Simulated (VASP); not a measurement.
VASP runs on TiB2 (AlB2 type) share one base input (PBE GGA, plane waves, VASP's PBE PAW potentials (set 64)) and change the settings named in each case.

INCAR:
```
ALGO = Normal
EDIFF = 1E-6
ENCUT = 520
GGA = PE
ISIF = 2
ISMEAR = 1
LASPH = .TRUE.
LCHARG = .FALSE.
LMAXMIX = 4
LREAL = .FALSE.
LWAVE = .FALSE.
NELM = 100
PREC = Accurate
SIGMA = 0.1
SYSTEM = TiB2
```

### POSCAR
```
TiB2
3.0179440
  0.5061909697  -0.8624215691   0.0000000000
  0.5061909697   0.8624215691   0.0000000000
  0.0000000000   0.0000000000   1.0533532100
Ti B
1 2
Cart
  0.0000000000   0.0000000000   0.0000000000
  0.5061909697   0.2874744313   0.5266766050
  0.5252824684  -0.2874744313   0.5266766050
```

### KPOINTS
```
Automatic mesh
0
Gamma
  10 10 9
```

POTCAR, in this order: Ti_sv B (PBE.64 set). Program: vasp_std.

```
change                                                                              E(σ→0) (eV/atom)  pressure (GPa)  largest force (eV/Å)  −TS (eV)
----------------------------------------------------------------------------------  ----------------  --------------  --------------------  --------
base run                                                                                     -8.1262            4.29                 1.074   -0.0005
LDAU = .TRUE., LDAUJ = 0 0, LDAUL = 2 -1, LDAUTYPE = 2, LDAUU = 1.0 0                        -7.8532            6.35                 1.076   -0.0005
LDAU = .TRUE., LDAUJ = 0 0, LDAUL = 2 -1, LDAUTYPE = 2, LDAUU = 2.0 0                        -7.5835            8.44                 1.077   -0.0005
LDAU = .TRUE., LDAUJ = 0 0, LDAUL = 2 -1, LDAUTYPE = 2, LDAUU = 3.0 0                        -7.3174           10.57                 1.077   -0.0004
LDAU = .TRUE., LDAUJ = 0 0, LDAUL = 2 -1, LDAUTYPE = 2, LDAUU = 4.0 0                        -7.0548           12.70                 1.076   -0.0004
LDAU = .TRUE., LDAUJ = 0 0, LDAUL = 2 -1, LDAUTYPE = 2, LDAUU = 5.0 0                        -6.7958           14.92                 1.074   -0.0003
LDAU = .TRUE., LDAUJ = 0 0, LDAUL = 2 -1, LDAUTYPE = 2, LDAUU = 6.0 0                        -6.5405           17.17                 1.070   -0.0003
LDAU = .TRUE., LDAUJ = 0 0, LDAUL = 2 -1, LDAUTYPE = 2, LDAUU = 8.0 0                        -6.0414           21.71                 1.060   -0.0001
LDAU = .TRUE., LDAUJ = 0 0, LDAUL = 2 -1, LDAUTYPE = 2, LDAUU = 5.0 0, LMAXMIX = 2           -6.7958           14.91                 1.074   -0.0003
```
 Energies of different potentials or functionals have different zeros.

Left out are runs that ran out of time, are held back, or changed the cell or the kind of run, fixed moments of cells without a moment, rows past the twelfth, gaps on odd meshes, pressures of charged cells and columns that move by less than the noise.

The compound is TiB2 in the AlB2 type structure. The cell was not relaxed at this level, it is distorted from the ideal structure.
